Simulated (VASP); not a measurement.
# RbMgF3 (001), MgF2 faces, 2 units: relaxation and electronic structure

How does RbMgF3 (001), MgF2 faces, 2 units behave as a surface?

Method: PBE; plane waves and PAW (Mg, F, Rb_pv), in VASP 6.6.1.

## Step 1: The starting structure

The cell holds 13 atoms: 3 Mg, 8 F and 2 Rb. Cell: a = 4.060 Å, b = 4.060 Å, c = 26.120 Å, α = 90.0°, β = 90.0°, γ = 90.0°. It derives from RbMgF3 (perovskite RbMgF3). Vacuum lies along c.

Structure file:

```cif
data_structure
_symmetry_space_group_name_H-M 'P 1'
_symmetry_Int_Tables_number 1
_cell_length_a 4.0600
_cell_length_b 4.0600
_cell_length_c 26.1200
_cell_angle_alpha 90.000
_cell_angle_beta 90.000
_cell_angle_gamma 90.000
_cell_volume 430.55
loop_
_atom_site_label
_atom_site_type_symbol
_atom_site_fract_x
_atom_site_fract_y
_atom_site_fract_z
_atom_site_occupancy
Mg1 Mg 0.50000 0.50000 0.34456 1
Mg2 Mg 0.50000 0.50000 0.50000 1
Mg3 Mg 0.50000 0.50000 0.65544 1
F4 F 0.00000 0.50000 0.34456 1
F5 F 0.50000 0.00000 0.34456 1
F6 F 0.50000 0.50000 0.42228 1
F7 F 0.00000 0.50000 0.50000 1
F8 F 0.50000 0.00000 0.50000 1
F9 F 0.50000 0.50000 0.57772 1
F10 F 0.00000 0.50000 0.65544 1
F11 F 0.50000 0.00000 0.65544 1
Rb12 Rb 0.00000 0.00000 0.42228 1
Rb13 Rb 0.00000 0.00000 0.57772 1
```

## Step 2: Surface relaxation

All atoms relax at the fixed cell.

File INCAR:

```
SYSTEM = Rb2Mg3F8
PREC = Normal
ENCUT = 400
EDIFF = 1E-05
NELM = 120
ISMEAR = 0
SIGMA = 0.05
LREAL = Auto
ALGO = Fast
GGA = PE
NBANDS = 51
LORBIT = 11
LWAVE = .FALSE.
LCHARG = .FALSE.
KPAR = 4
LASPH = .TRUE.
IBRION = 2
NSW = 40
ISIF = 2
EDIFFG = -0.03
POTIM = 0.4
MAXMIX = 40
IDIPOL = 3
LDIPOL = .TRUE.
DIPOL = 0.5 0.5 0.5
```

File POSCAR:

```
Rb2Mg3F8
1.0
    4.0600000000      0.0000000000      0.0000000000
    0.0000000000      4.0600000000      0.0000000000
    0.0000000000      0.0000000000     26.1200000000
Mg F Rb
3 8 2
Direct
    0.5000000000      0.5000000000      0.3445635528
    0.5000000000      0.5000000000      0.5000000000
    0.5000000000      0.5000000000      0.6554364472
    0.0000000000      0.5000000000      0.3445635528
    0.5000000000      0.0000000000      0.3445635528
    0.5000000000      0.5000000000      0.4222817764
    0.0000000000      0.5000000000      0.5000000000
    0.5000000000      0.0000000000      0.5000000000
    0.5000000000      0.5000000000      0.5777182236
    0.0000000000      0.5000000000      0.6554364472
    0.5000000000      0.0000000000      0.6554364472
    0.0000000000      0.0000000000      0.4222817764
    0.0000000000      0.0000000000      0.5777182236
```

File KPOINTS:

```
Automatic mesh
0
Gamma
6 6 1
0 0 0
```

The projector-augmented-wave data sets are Mg, F and Rb_pv (PBE family, release 64).

Started as:

```
mpirun -np 4 vasp_std
```

Log:

```text
[banner, memory and clock lines left out]
running    4 mpi-ranks, on    1 nodes
 distrk:  each k-point on    1 cores,    4 groups
 distr:  one band on    1 cores,    1 groups

 POSCAR found type information on POSCAR MgF Rb
 POSCAR found :  3 types and      13 ions
 LDA part: xc-table for (Slater+PW92), standard interpolation
 POSCAR, INCAR and KPOINTS ok, starting setup
 FFT: planning ... GRIDC
 FFT: planning ... GRID_SOFT
 FFT: planning ... GRID
 WAVECAR not read
 entering main loop
       N       E                     dE             d eps       ncg     rms          rms(c)
DAV:   1     0.696453860198E+03    0.69645E+03   -0.29917E+04  1092   0.101E+03
DAV:   2     0.176744612958E+02   -0.67878E+03   -0.65681E+03  1357   0.307E+02
DAV:   3    -0.684939536701E+02   -0.86168E+02   -0.85834E+02  1208   0.115E+02
DAV:   4    -0.698557738241E+02   -0.13618E+01   -0.13603E+01  1256   0.171E+01
DAV:   5    -0.698713928985E+02   -0.15619E-01   -0.15615E-01  1248   0.173E+00    0.151E+01
RMM:   6    -0.631628551786E+02    0.67085E+01   -0.23443E+01  1020   0.188E+01    0.677E+00
RMM:   7    -0.630027685536E+02    0.16009E+00   -0.19371E+00  1020   0.441E+00    0.511E+00
RMM:   8    -0.627422368259E+02    0.26053E+00   -0.64202E-01  1020   0.421E+00    0.125E+00
RMM:   9    -0.627130472643E+02    0.29190E-01   -0.13172E-01  1020   0.128E+00    0.388E-01
RMM:  10    -0.626889182681E+02    0.24129E-01   -0.56980E-02  1020   0.761E-01    0.330E-01
RMM:  11    -0.626749891050E+02    0.13929E-01   -0.25571E-02  1020   0.494E-01    0.988E-02
RMM:  12    -0.626771865092E+02   -0.21974E-02   -0.63318E-03  1020   0.228E-01    0.466E-02
RMM:  13    -0.626786016200E+02   -0.14151E-02   -0.31892E-03  1020   0.149E-01    0.271E-02
RMM:  14    -0.626800423832E+02   -0.14408E-02   -0.61807E-04   938   0.756E-02    0.216E-02
RMM:  15    -0.626807180897E+02   -0.67571E-03   -0.33422E-04   947   0.556E-02    0.194E-02
RMM:  16    -0.626810934797E+02   -0.37539E-03   -0.15534E-04   931   0.413E-02    0.133E-02
RMM:  17    -0.626811867893E+02   -0.93310E-04   -0.30867E-05   723   0.159E-02    0.482E-03
RMM:  18    -0.626812451602E+02   -0.58371E-04   -0.18609E-05   678   0.154E-02    0.594E-03
RMM:  19    -0.626812837583E+02   -0.38598E-04   -0.55030E-06   585   0.685E-03    0.274E-03
RMM:  20    -0.626812936013E+02   -0.98430E-05   -0.17007E-06   503   0.449E-03
   1 F= -.62681294E+02 E0= -.62681294E+02  d E =-.626813E+02
 curvature:   0.00 expect dE= 0.000E+00 dE for cont linesearch  0.000E+00
 trial: gam= 0.00000 g(F)=  0.142E+00 g(S)=  0.000E+00 ort = 0.000E+00 (trialstep = 0.100E+01)
 search vector abs. value=  0.142E+00
 bond charge predicted
       N       E                     dE             d eps       ncg     rms          rms(c)
DAV:   1    -0.627672955138E+02   -0.86012E-01   -0.17982E+01  1226   0.213E+01    0.446E-01
RMM:   2    -0.627982603516E+02   -0.30965E-01   -0.35348E-01  1020   0.261E+00    0.689E-01
RMM:   3    -0.627878538730E+02    0.10406E-01   -0.32973E-02  1020   0.832E-01    0.255E-01
RMM:   4    -0.627865501242E+02    0.13037E-02   -0.28471E-02  1020   0.650E-01    0.186E-01
RMM:   5    -0.627856694201E+02    0.88070E-03   -0.36600E-03  1020   0.255E-01    0.344E-02
RMM:   6    -0.627864028863E+02   -0.73347E-03   -0.71573E-04  1019   0.999E-02    0.226E-02
RMM:   7    -0.627868332668E+02   -0.43038E-03   -0.11892E-04   967   0.475E-02    0.201E-02
RMM:   8    -0.627869154696E+02   -0.82203E-04   -0.93986E-05   920   0.377E-02    0.106E-02
RMM:   9    -0.627869510547E+02   -0.35585E-04   -0.13671E-05   642   0.152E-02    0.209E-03
RMM:  10    -0.627869560552E+02   -0.50005E-05   -0.49657E-06   620   0.903E-03
   2 F= -.62786956E+02 E0= -.62786956E+02  d E =-.105662E+00
[... from here on, the cycles between the ionic steps are left out ...]
   3 F= -.62816979E+02 E0= -.62816979E+02  d E =-.135685E+00
   4 F= -.62833379E+02 E0= -.62833379E+02  d E =-.164002E-01
   5 F= -.62841026E+02 E0= -.62841026E+02  d E =-.240472E-01
   6 F= -.62846731E+02 E0= -.62846731E+02  d E =-.570435E-02
   7 F= -.62857223E+02 E0= -.62857223E+02  d E =-.161972E-01
   8 F= -.62850987E+02 E0= -.62850987E+02  d E =-.996054E-02
   9 F= -.62858720E+02 E0= -.62858720E+02  d E =-.176939E-01
  10 F= -.62862822E+02 E0= -.62862822E+02  d E =-.410230E-02
  11 F= -.62869290E+02 E0= -.62869290E+02  d E =-.105695E-01
  12 F= -.62869849E+02 E0= -.62869849E+02  d E =-.111292E-01
  13 F= -.62872987E+02 E0= -.62872987E+02  d E =-.313731E-02
  14 F= -.62878399E+02 E0= -.62878399E+02  d E =-.854977E-02
  15 F= -.62870217E+02 E0= -.62870217E+02  d E =-.367921E-03
  16 F= -.62878869E+02 E0= -.62878869E+02  d E =-.901994E-02
  17 F= -.62879816E+02 E0= -.62879816E+02  d E =-.946895E-03
  18 F= -.62879927E+02 E0= -.62879927E+02  d E =-.105743E-02
  19 F= -.62879931E+02 E0= -.62879931E+02  d E =-.106163E-02
 curvature:  -4.62 expect dE=-0.663E-03 dE for cont linesearch -0.128E-05
 trial: gam= 0.00985 g(F)=  0.144E-03 g(S)=  0.000E+00 ort = 0.247E-04 (trialstep = 0.237E+01)
 search vector abs. value=  0.144E-03
 bond charge predicted
       N       E                     dE             d eps       ncg     rms          rms(c)
DAV:   1    -0.628801038632E+02   -0.17184E-03   -0.42718E-02  1041   0.952E-01    0.182E-02
RMM:   2    -0.628801536352E+02   -0.49772E-04   -0.80620E-04  1008   0.123E-01    0.391E-02
RMM:   3    -0.628801524853E+02    0.11500E-05   -0.73496E-05   881   0.397E-02
  20 F= -.62880152E+02 E0= -.62880152E+02  d E =-.221595E-03
 trial-energy change:   -0.000222  1 .order   -0.000229   -0.000341   -0.000116
 step:   3.5979(harm=  3.5979)  dis= 0.00465  next Energy=   -62.880190 (dE=-0.259E-03)
 reached required accuracy - stopping structural energy minimisation
```

Wall time 2.5 min (4 MPI ranks of Intel Xeon 6975P-C (Granite Rapids), shared host); peak memory 1.2 GiB; 9.9 min of CPU time.

The logs omit lines about the potential files and the build; timing stands in the text.

From OUTCAR (step 2):

```text
ion  position               nearest neighbor table
   1  0.500  0.500  0.345-   4 2.03   5 2.03   5 2.03   4 2.03   6 2.03  12 3.52  12 3.52  12 3.52
                            12 3.52
   2  0.500  0.500  0.500-   7 2.03   8 2.03   8 2.03   7 2.03   6 2.03   9 2.03  12 3.52  12 3.52
                            13 3.52  13 3.52  12 3.52  13 3.52  12 3.52  13 3.52
   3  0.500  0.500  0.655-  10 2.03  11 2.03  11 2.03  10 2.03   9 2.03  13 3.52  13 3.52  13 3.52
                            13 3.52
   4  0.000  0.500  0.345-   1 2.03   1 2.03  12 2.87  12 2.87
   5  0.500  0.000  0.345-   1 2.03   1 2.03  12 2.87  12 2.87
   6  0.500  0.500  0.422-   1 2.03   2 2.03  12 2.87  12 2.87  12 2.87  12 2.87
   7  0.000  0.500  0.500-   2 2.03   2 2.03  13 2.87  12 2.87  13 2.87  12 2.87
   8  0.500  0.000  0.500-   2 2.03   2 2.03  13 2.87  12 2.87  12 2.87  13 2.87
   9  0.500  0.500  0.578-   2 2.03   3 2.03  13 2.87  13 2.87  13 2.87  13 2.87
  10  0.000  0.500  0.655-   3 2.03   3 2.03  13 2.87  13 2.87
  11  0.500  0.000  0.655-   3 2.03   3 2.03  13 2.87  13 2.87
  12  0.000  0.000  0.422-   6 2.87   6 2.87   6 2.87   6 2.87   8 2.87   4 2.87   5 2.87   7 2.87
                             5 2.87   4 2.87   8 2.87   7 2.87   1 3.52   2 3.52   2 3.52   2 3.52
  13  0.000  0.000  0.578-   9 2.87   9 2.87   9 2.87   9 2.87  11 2.87   7 2.87   8 2.87  10 2.87
                             8 2.87   7 2.87  11 2.87  10 2.87   2 3.52   3 3.52   3 3.52   3 3.52

  LATTYP: Found a simple tetragonal cell.
 ALAT       =     4.0600000000
 C/A-ratio  =     6.4334975369

 Subroutine GETGRP returns: Found 16 space group operations
 (whereof 16 operations were pure point group operations)

The static configuration has the point symmetry D_4h.

 Found     10 irreducible k-points:

   k-points           NKPTS =     10   k-points in BZ     NKDIM =     10   number of bands    NBANDS=     51

   dimension x,y,z NGX =    20 NGY =   20 NGZ =  128
   dimension x,y,z NGXF=    40 NGYF=   40 NGZF=  256

   ENCUT  =  400.0 eV  29.40 Ry    5.42 a.u.   6.62  6.62 42.60*2*pi/ulx,y,z

   NELECT =      76.0000    total number of electrons

 k-points in reciprocal lattice and weights: Automatic mesh
   0.00000000  0.00000000  0.00000000       0.028
   0.16666667  0.00000000  0.00000000       0.111
   0.33333333  0.00000000  0.00000000       0.111
   0.50000000  0.00000000  0.00000000       0.056
   0.16666667  0.16666667  0.00000000       0.111
   0.33333333  0.16666667  0.00000000       0.222
   0.50000000  0.16666667  0.00000000       0.111
   0.33333333  0.33333333  0.00000000       0.111
   0.50000000  0.33333333  0.00000000       0.111
   0.50000000  0.50000000  0.00000000       0.028

 dipolmoment           0.000000      0.000000      0.000000 electrons x Angstroem

 average (electrostatic) potential at core
       1 -43.4261       2 -43.1929       3 -43.4261       4 -81.5259       5 -81.5259
       6 -82.0837       7 -81.9150       8 -81.9150       9 -82.0837      10 -81.5259
      11 -81.5259      12 -15.7264      13 -15.7264

 E-fermi :  -5.1052

 k-point     1 :       0.0000    0.0000    0.0000
  band No.  band energies     occupation
    ...
     34      -6.1562      2.00000
     35      -5.8853      2.00000
     36      -5.8853      2.00000
     37      -5.8800      2.00000
     38      -5.8800      2.00000
     39       0.5070      0.00000
     40       0.6717      0.00000
     41       1.7745      0.00000
     42       2.1454      0.00000
     43       2.4449      0.00000
    ...

 k-point     2 :       0.1667    0.0000    0.0000
  band No.  band energies     occupation
    ...
     34      -6.1687      2.00000
     35      -6.0030      2.00000
     36      -5.9736      2.00000
     37      -5.9630      2.00000
     38      -5.9548      2.00000
     39       0.8739      0.00000
     40       0.9780      0.00000
     41       2.0967      0.00000
     42       2.4227      0.00000
     43       2.7353      0.00000
    ...

 k-point     3 :       0.3333    0.0000    0.0000
  band No.  band energies     occupation
    ...
     34      -6.1823      2.00000
     35      -6.1378      2.00000
     36      -6.1292      2.00000
     37      -6.1261      2.00000
     38      -6.1255      2.00000
     39       1.7424      0.00000
     40       1.7725      0.00000
     41       2.9670      0.00000
     42       3.2391      0.00000
     43       3.5342      0.00000
    ...

  Total      -10.7644488    -10.7644488     -9.0988894      0.0000000      0.0000000     -0.0000000
  in kB      -40.0568817    -40.0568817    -33.8589688      0.0000000      0.0000000     -0.0000000
  external PRESSURE =     -37.9909107 kB  Pullay stress =       0.0000000 kB

  energy-cutoff  :      400.00
  volume of cell :      430.55
      direct lattice vectors                 reciprocal lattice vectors
     4.060000000  0.000000000  0.000000000     0.246305419  0.000000000  0.000000000
     0.000000000  4.060000000  0.000000000     0.000000000  0.246305419  0.000000000
     0.000000000  0.000000000 26.120000000     0.000000000  0.000000000  0.038284839

 POSITION                                       TOTAL-FORCE (eV/Angst)
 -----------------------------------------------------------------------------------
      2.03000      2.03000      8.95340         0.000000      0.000000     -0.000960
      2.03000      2.03000     13.06000        -0.000000      0.000000      0.000000
      2.03000      2.03000     17.16660        -0.000000      0.000000      0.000960
      0.00000      2.03000      8.80369         0.000000     -0.000000     -0.001150
      2.03000      0.00000      8.80369        -0.000000      0.000000     -0.001150
      2.03000      2.03000     10.97552         0.000000     -0.000000      0.004013
      0.00000      2.03000     13.06000        -0.000000      0.000000      0.000000
      2.03000      0.00000     13.06000        -0.000000      0.000000      0.000000
      2.03000      2.03000     15.14448        -0.000000     -0.000000     -0.004013
      0.00000      2.03000     17.31631        -0.000000      0.000000      0.001150
      2.03000      0.00000     17.31631         0.000000      0.000000      0.001150
      0.00000      0.00000     10.91188        -0.000000      0.000000     -0.018140
      0.00000      0.00000     15.20812        -0.000000      0.000000      0.018140
 -----------------------------------------------------------------------------------
    total drift:                               -0.000000     -0.000000      0.000000

  FREE ENERGIE OF THE ION-ELECTRON SYSTEM (eV)
  ---------------------------------------------------
  free  energy   TOTEN  =       -62.8801524853 eV

  energy  without entropy=      -62.8801524853  energy(sigma->0) =      -62.88015249

 reached required accuracy - stopping structural energy minimisation

 vacuum level on the upper side and lower side of the slab         1.754         1.754

 total charge
# of ion       s       p       d       tot
------------------------------------------
    1        0.111   0.126   0.058   0.295
    2        0.113   0.136   0.064   0.314
    3        0.111   0.126   0.058   0.295
    4        1.764   4.403   0.000   6.167
    5        1.764   4.403   0.000   6.167
    6        1.766   4.416   0.000   6.181
    7        1.765   4.417   0.000   6.182
    8        1.765   4.417   0.000   6.182
    9        1.766   4.416   0.000   6.181
   10        1.764   4.403   0.000   6.167
   11        1.764   4.403   0.000   6.167
   12        0.061   6.067   0.094   6.223
   13        0.061   6.067   0.094   6.223
--------------------------------------------------
tot         14.575  47.799   0.369  62.743

[... 3 further parts left out ...]
```

CONTCAR:

```
Rb2Mg3F8
   1.00000000000000
     4.0599999999999996    0.0000000000000000    0.0000000000000000
     0.0000000000000000    4.0599999999999996    0.0000000000000000
     0.0000000000000000    0.0000000000000000   26.1200000000000010
  Mg              F               Rb
     3     8     2
Direct
     0.5000000000000000    0.5000000000000000    0.3427794398990391
     0.5000000000000000    0.5000000000000000    0.5000000000000000
     0.5000000000000000    0.5000000000000000    0.6572205601009611
     0.0000000000000000    0.5000000000000000    0.3370480313053589
     0.5000000000000000    0.0000000000000000    0.3370480313053589
     0.5000000000000000    0.5000000000000000    0.4201960781017525
     0.0000000000000000    0.5000000000000000    0.5000000000000000
     0.5000000000000000    0.0000000000000000    0.5000000000000000
     0.5000000000000000    0.5000000000000000    0.5798039218982478
     0.0000000000000000    0.5000000000000000    0.6629519686946411
     0.5000000000000000    0.0000000000000000    0.6629519686946411
     0.0000000000000000    0.0000000000000000    0.4177594626932825
     0.0000000000000000    0.0000000000000000    0.5822405373067177
```

The gap is read on the k-mesh alone, so it is an upper bound where the band edges lie off the mesh. The run keeps the 16 symmetry operations of its start, so it cannot find a distortion of lower symmetry.

Step by step:

| step | energy less that of the first step (eV) | largest force (eV/Å) |
| --- | --- | --- |
| 1 | 0.0000 | 1.0089 |
| 2 | -0.1057 | 0.4080 |
| 3 | -0.1357 | 0.3152 |
| 4 | -0.1521 | 0.1820 |
| 5 | -0.1597 | 0.1785 |
| 6 | -0.1654 | 0.1394 |
| 7 | -0.1759 | 0.2116 |
| 8 | -0.1697 | 0.4855 |
| 9 | -0.1774 | 0.3026 |
| 10 | -0.1815 | 0.2388 |
| 11 | -0.1880 | 0.1242 |
| 12 | -0.1886 | 0.1427 |
| 13 | -0.1917 | 0.1085 |
| 14 | -0.1971 | 0.0435 |
| 15 | -0.1889 | 0.2087 |
| 16 | -0.1976 | 0.0818 |
| 17 | -0.1985 | 0.0317 |
| 18 | -0.1986 | 0.0326 |
| 19 | -0.1986 | 0.0333 |
| 20 | -0.1989 | 0.0181 |

The atoms that moved most (Å):

| atom | dx | dy | dz | length |
| --- | --- | --- | --- | --- |
| F4 | 0.000 | 0.000 | -0.196 | 0.196 |
| F5 | 0.000 | 0.000 | -0.196 | 0.196 |
| F11 | 0.000 | 0.000 | 0.196 | 0.196 |
| F10 | 0.000 | 0.000 | 0.196 | 0.196 |
| Rb12 | 0.000 | 0.000 | -0.118 | 0.118 |
| Rb13 | 0.000 | 0.000 | 0.118 | 0.118 |
| F6 | 0.000 | 0.000 | -0.054 | 0.054 |
| F9 | 0.000 | 0.000 | 0.054 | 0.054 |

The relaxed structure:

```xyz
13
Lattice="4.0600 0.0000 0.0000 0.0000 4.0600 0.0000 0.0000 0.0000 26.1200" Properties=species:S:1:pos:R:3
Mg    2.0300    2.0300    8.9534
Mg    2.0300    2.0300   13.0600
Mg    2.0300    2.0300   17.1666
F     0.0000    2.0300    8.8037
F     2.0300    0.0000    8.8037
F     2.0300    2.0300   10.9755
F     0.0000    2.0300   13.0600
F     2.0300    0.0000   13.0600
F     2.0300    2.0300   15.1445
F     0.0000    2.0300   17.3163
F     2.0300    0.0000   17.3163
Rb    0.0000    0.0000   10.9119
Rb    0.0000    0.0000   15.2081
```

This step gave:

```
electronic cycles                               : 154
electrons                                       : 76
free energy (TOTEN)                             : -62.8802 eV
Fermi energy                                    : -5.105 eV
labelled metallic, from the levels on this mesh : no
dipole moment                                   : 0, 0, 0 e·Å
gap on the k-mesh                               : 5.921 eV
least direct gap on the k-mesh                  : 6.387 eV
```

The run ended after 20 ionic steps, 0.199 eV below its first step, once the forces on the free atoms met EDIFFG = -0.03.

Only the dipole across the slab is computed (IDIPOL = 3); zeros along the plane are no results.

[end of part 1 of 3]

[Lines on the potential files, build, host, timing and source positions are cut from VASP's logs without a mark.]

[Logs are printed without paths, hosts, clocks, repeated set-up lines and the standing remarks that a program may print on its own settings, such as how far it seeks lower states.]

[Hosts, paths, dates, database ids (printed as entryN), source tags and the programs' standing remarks are cut or masked in the printed files.]

[In band tables of VASP the shares of atoms and orbitals are scaled to a sum of 1 inside the atoms' spheres.]

[Runs that stopped without an error message from VASP are left out.]
